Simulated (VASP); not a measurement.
# Driving VASP from ASE on Ti2Te2P

Do ASE scripts that read Ti2Te2P from different structure formats give one answer, and do several routes find one equilibrium volume? All runs use r2SCAN. Left out of this account: 1 further run (self-consistent run: a reference on another mesh). The start is a computed cell from the Materials Project.

Main program and level: VASP 6.6.1; r2SCAN, no spin polarisation; plane waves and PAW (Ti_sv, Te, P).

## 1. The starting structure

Symmetry: R-3m, No. 166, trigonal system. Conventional cell: a = 3.650 Å, b = 3.650 Å, c = 29.833 Å, α = 90.00°, β = 90.00°, γ = 120.00°. Nearest to Ti lie 3 P at 2.49 Å and 3 Te at 2.78 Å. Nearest to Te lie 3 Ti at 2.78 Å. Nearest to P lie 6 Ti at 2.49 Å. Farther neighbours and most contacts between anions are not listed.

Coordinates:

```cif
data_structure
_symmetry_space_group_name_H-M 'P 1'
_symmetry_Int_Tables_number 1
_cell_length_a 3.6504
_cell_length_b 3.6504
_cell_length_c 10.1653
_cell_angle_alpha 100.344
_cell_angle_beta 100.344
_cell_angle_gamma 60.000
_cell_volume 114.76
loop_
_atom_site_label
_atom_site_type_symbol
_atom_site_fract_x
_atom_site_fract_y
_atom_site_fract_z
_atom_site_occupancy
Ti1 Ti 0.62216 0.62216 0.86649 1
Ti2 Ti 0.37784 0.37784 0.13351 1
Te3 Te 0.22825 0.22825 0.68476 1
Te4 Te 0.77175 0.77175 0.31524 1
P5 P 0.00000 0.00000 0.00000 1
```

## 2. Self-consistent run (r2SCAN, through ASE)

A single point through ASE, with the structure read from a POSCAR.

File run.py:

```python
import numpy as np
from ase.calculators.vasp import Vasp
from ase.io import read
from ase.dft.bandgap import bandgap

atoms = read('structure.vasp')

calc = Vasp(
    xc='r2scan',
    pp='PBE',
    prec='Accurate',
    encut=400,
    ediff=1e-06,
    nelm=100,
    ismear=-1,
    sigma=0.05,
    lreal=False,
    algo='Normal',
    lasph=True,
    nbands=26,
    lorbit=11,
    lwave=False,
    lcharg=False,
    kpar=4,
    isif=2,
    pp_version='64',
    setups={'Ti': '_sv', 'Te': '', 'P': ''},
    kpts=(10, 10, 10),
    gamma=True,
    txt='vasp.out',
)
atoms.calc = calc

print("energy (eV):", round(atoms.get_potential_energy(), 6))
print("Fermi level (eV):", round(calc.get_fermi_level(), 4))
print("forces (eV/A):")
print(np.round(atoms.get_forces(), 4))
print("stress (GPa, Voigt, tension positive):", np.round(atoms.get_stress() * 160.21766, 3))
gap, p1, p2 = bandgap(calc, direct=False)
print("gap on the mesh (eV):", round(gap, 4))
```

File structure.vasp:

```
Ti2Te2P
1.0
    1.8251794314      3.1613035080      0.0000000000
   -1.8251794314      3.1613035080      0.0000000000
    0.0000000000     -2.1075356720      9.9444565052
Ti Te P
2 2 1
Direct
    0.6221626300      0.6221626300      0.8664878900
    0.3778373700      0.3778373700      0.1335121100
    0.2282527500      0.2282527500      0.6847582500
    0.7717472500      0.7717472500      0.3152417500
    0.0000000000      0.0000000000      0.0000000000
```

Potentials, in the order of the species: Ti_sv, Te and P (PBE family, release 64).

On the command line:

```sh
$ export ASE_VASP_COMMAND="mpirun -np 4 vasp_std"
$ python run.py
```

What it wrote:

```text
energy (eV): -90.88804
Fermi level (eV): 7.0018
forces (eV/A):
[[ 0.      0.      0.0177]
 [ 0.     -0.     -0.0177]
 [ 0.     -0.     -0.0164]
 [ 0.      0.      0.0164]
 [-0.      0.     -0.    ]]
stress (GPa, Voigt, tension positive): [ 0.022  0.022 -0.034 -0.    -0.     0.   ]
gap on the mesh (eV): 0.0
```

Run time: 7.9 min. Hardware: 4 MPI ranks of AMD EPYC 7R43, shared host; peak memory 1.3 GiB.

Lines that name or quote the potential files are left out of all logs, and their timing lines are given in words.

The INCAR that ASE wrote:

```
ENCUT = 400.000000
SIGMA = 0.050000
EDIFF = 1.00e-06
ALGO = Normal
METAGGA = R2SCAN
PREC = Accurate
ISIF = 2
ISMEAR = -1
KPAR = 4
LORBIT = 11
NBANDS = 26
NELM = 100
LASPH = .TRUE.
LCHARG = .FALSE.
LWAVE = .FALSE.
LREAL = .FALSE.
```

The KPOINTS that ASE wrote:

```
KPOINTS created by Atomic Simulation Environment
0
Gamma
10 10 10
0 0 0
```

VASP's own log, vasp.out:

```text
[banner, memory and clock lines left out]
running    4 mpi-ranks, on    1 nodes
 distrk:  each k-point on    1 cores,    4 groups
 distr:  one band on    1 cores,    1 groups

 POSCAR found type information on POSCAR TiTeP
 POSCAR found :  3 types and       5 ions
|                                                                             |
|               ----> ADVICE to this user running VASP <----                  |
|                                                                             |
|     You enforced a specific xc type in the INCAR file but a different       |
|     [... a line on the potential file left out ...]
|     I HOPE YOU KNOW WHAT YOU ARE DOING!                                     |
|                                                                             |

 LDA part: xc-table for (None), standard interpolation
 POSCAR, INCAR and KPOINTS ok, starting setup
 FFT: planning ... GRIDC
 FFT: planning ... GRID_SOFT
 FFT: planning ... GRID
 WAVECAR not read
 entering main loop
       N       E                     dE             d eps       ncg     rms          rms(c)
DAV:   1     0.327620370674E+03    0.32762E+03   -0.17379E+04  6096   0.133E+03
DAV:   2    -0.487594001430E+02   -0.37638E+03   -0.37016E+03  6352   0.418E+02
DAV:   3    -0.983793899804E+02   -0.49620E+02   -0.48664E+02 10438   0.130E+02
DAV:   4    -0.103474295960E+03   -0.50949E+01   -0.50744E+01  9142   0.363E+01
DAV:   5    -0.103828611574E+03   -0.35432E+00   -0.35420E+00  9224   0.808E+00    0.188E+01
DAV:   6    -0.916323141113E+02    0.12196E+02   -0.47511E+01  8240   0.587E+01    0.102E+01
DAV:   7    -0.910023624052E+02    0.62995E+00   -0.14251E+01  8242   0.217E+01    0.558E+00
DAV:   8    -0.908640415358E+02    0.13832E+00   -0.17628E+00  9052   0.744E+00    0.329E+00
DAV:   9    -0.909066443458E+02   -0.42603E-01   -0.23969E-01  8734   0.269E+00    0.133E+00
DAV:  10    -0.908933811988E+02    0.13263E-01   -0.11287E-01  8708   0.216E+00    0.307E-01
DAV:  11    -0.908944675897E+02   -0.10864E-02   -0.38440E-03  8808   0.429E-01    0.384E-01
DAV:  12    -0.908948848660E+02   -0.41728E-03   -0.38969E-03  9588   0.400E-01    0.119E-01
DAV:  13    -0.908947592753E+02    0.12559E-03   -0.75722E-04  8340   0.191E-01    0.397E-02
DAV:  14    -0.908947632910E+02   -0.40158E-05   -0.42442E-05  7616   0.403E-02    0.339E-02
DAV:  15    -0.908947620143E+02    0.12767E-05   -0.21642E-05  7396   0.272E-02    0.396E-03
DAV:  16    -0.908947629348E+02   -0.92044E-06   -0.18404E-06  4782   0.919E-03
   1 F= -.90894763E+02 E0= -.90888040E+02  d E =-.134449E-01
```

From OUTCAR (step 2):

```text
ion  position               nearest neighbor table
   1  0.622  0.622  0.866-   5 2.49   5 2.49   5 2.49   3 2.78   3 2.78   3 2.78
   2  0.378  0.378  0.134-   5 2.49   5 2.49   5 2.49   4 2.78   4 2.78   4 2.78
   3  0.228  0.228  0.685-   1 2.78   1 2.78   1 2.78
   4  0.772  0.772  0.315-   2 2.78   2 2.78   2 2.78
   5  0.000  0.000  0.000-   1 2.49   2 2.49   1 2.49   1 2.49   2 2.49   2 2.49

  LATTYP: Found a trigonal (rhomboedric) cell.
 ALAT       =    10.1653293991
 COS(alpha) =     0.9355239809

 Subroutine GETGRP returns: Found 12 space group operations
 (whereof 12 operations were pure point group operations)

The static configuration has the point symmetry D_3d.

 Found    116 irreducible k-points:

   k-points           NKPTS =    116   k-points in BZ     NKDIM =    116   number of bands    NBANDS=     26

   dimension x,y,z NGX =    24 NGY =   24 NGZ =   70
   dimension x,y,z NGXF=    48 NGYF=   48 NGZF=  140

   ENCUT  =  400.0 eV  29.40 Ry    5.42 a.u.   5.95  5.95 16.58*2*pi/ulx,y,z

   NELECT =      41.0000    total number of electrons

 k-points in reciprocal lattice and weights: KPOINTS created by Atomic Simulation Env
   0.00000000  0.00000000  0.00000000       0.001
   0.10000000  0.00000000  0.00000000       0.006
   0.20000000  0.00000000  0.00000000       0.006
   0.30000000  0.00000000 -0.00000000       0.006
   0.40000000  0.00000000  0.00000000       0.006
   0.50000000  0.00000000  0.00000000       0.003
   0.10000000  0.10000000  0.00000000       0.006
   0.20000000  0.10000000  0.00000000       0.012
   0.30000000  0.10000000 -0.00000000       0.012
[...]
0.20000000  0.10000000  0.40000000       0.006
   0.00000000  0.00000000  0.50000000       0.001

 average (electrostatic) potential at core
       1 -78.9824       2 -78.9824       3 -91.9200       4 -91.9200       5 -84.3039

 E-fermi :   7.0018

 k-point     1 :       0.0000    0.0000    0.0000
  band No.  band energies     occupation
    ...
     16       6.1353      2.00000
     17       6.1354      2.00000
     18       6.6175      1.99908
     19       6.9118      1.71605
     20       6.9119      1.71588
     21       7.2183      0.02599
     22       8.0844      0.00000
     23       8.0844      0.00000
     24       8.3939      0.00000
     25       8.3940      0.00000
    ...

 k-point     2 :       0.1000    0.0000    0.0000
  band No.  band energies     occupation
    ...
     16       5.5578      2.00000
     17       6.1323      2.00000
     18       6.4436      1.99997
     19       6.7236      1.99236
     20       6.7688      1.98126
     21       7.1049      0.22584
     22       7.9660      0.00000
     23       7.9759      0.00000
     24       8.3179      0.00000
     25       8.6239      0.00000
    ...

 k-point     3 :       0.2000    0.0000    0.0000
  band No.  band energies     occupation
    ...
     17       5.2805      2.00000
     18       6.0395      2.00000
     19       6.1426      2.00000
     20       6.4641      1.99996
     21       6.8029      1.96325
     22       7.8270      0.00000
     23       8.0027      0.00000
     24       8.4259      0.00000
     25       8.9961      0.00000
     26       9.0520      0.00000

  Total       -0.0156938     -0.0156938      0.0246564      0.0000000      0.0000000      0.0000000
  in kB       -0.2191061     -0.2191061      0.3442366      0.0000000      0.0000000      0.0000000
  external PRESSURE =      -0.0313252 kB  Pullay stress =       0.0000000 kB

  energy-cutoff  :      400.00
  volume of cell :      114.76
      direct lattice vectors                 reciprocal lattice vectors
     1.825179431  3.161303508  0.000000000     0.273945669  0.158162606  0.033519512
    -1.825179431  3.161303508  0.000000000    -0.273945669  0.158162606  0.033519512
     0.000000000 -2.107535672  9.944456505     0.000000000  0.000000000  0.100558537

 POSITION                                       TOTAL-FORCE (eV/Angst)
 -----------------------------------------------------------------------------------
      0.00000      2.10754      8.61675         0.000000      0.000000      0.017708
      0.00000      2.10754      1.32771         0.000000     -0.000000     -0.017708
      0.00000      0.00000      6.80955         0.000000     -0.000000     -0.016415
      0.00000      4.21507      3.13491         0.000000      0.000000      0.016415
      0.00000      0.00000      0.00000        -0.000000      0.000000     -0.000000
 -----------------------------------------------------------------------------------
    total drift:                               -0.000000      0.000000      0.000000

  FREE ENERGIE OF THE ION-ELECTRON SYSTEM (eV)
  ---------------------------------------------------
  free  energy   TOTEN  =       -90.8947629348 eV

  energy  without entropy=      -90.8813180534  energy(sigma->0) =      -90.88804049

 total charge
# of ion       s       p       d       tot
------------------------------------------
    1        2.159   6.137   1.890  10.187
    2        2.159   6.137   1.890  10.187
    3        1.394   2.030   0.039   3.463
    4        1.394   2.030   0.039   3.463
    5        1.023   1.596   0.000   2.619
--------------------------------------------------
tot          8.129  17.931   3.859  29.918

[... 3 further parts left out ...]
```

This run has no spin polarisation, although Ti can carry a moment. Its electron count is odd, so without a moment it is a metal by construction. The PAW data sets were made with PBE, which is usual practice but a small mismatch for other functionals.

Numbers from this step:

* SCF cycles: 16
* electrons: 41
* bands: 26
* irreducible k-points: 116
* symmetry operations: 12
* free energy (TOTEN): -90.8948 eV
* energy at zero smearing: -90.8880 eV
* Fermi energy: 7.002 eV
* pressure: -0.003133 GPa
* metallic: yes

The pressure is 0.00 GPa and the largest force 0.018 eV/Å.

(Continued in part 2 of 4.)

[Lines on the potential files, build, host, timing and source positions are cut from VASP's logs without a mark.]

[Logs are printed without paths, hosts, clocks, repeated set-up lines and the standing remarks that a program may print on its own settings, such as how far it seeks lower states.]

[Hosts, paths, dates, database ids (printed as entryN), source tags and the programs' standing remarks are cut or masked in the printed files.]

[A measured line is paired with the nearest computed mode of its activity, which favours agreement.]

[In band tables of VASP the shares of atoms and orbitals are scaled to a sum of 1 inside the atoms' spheres.]
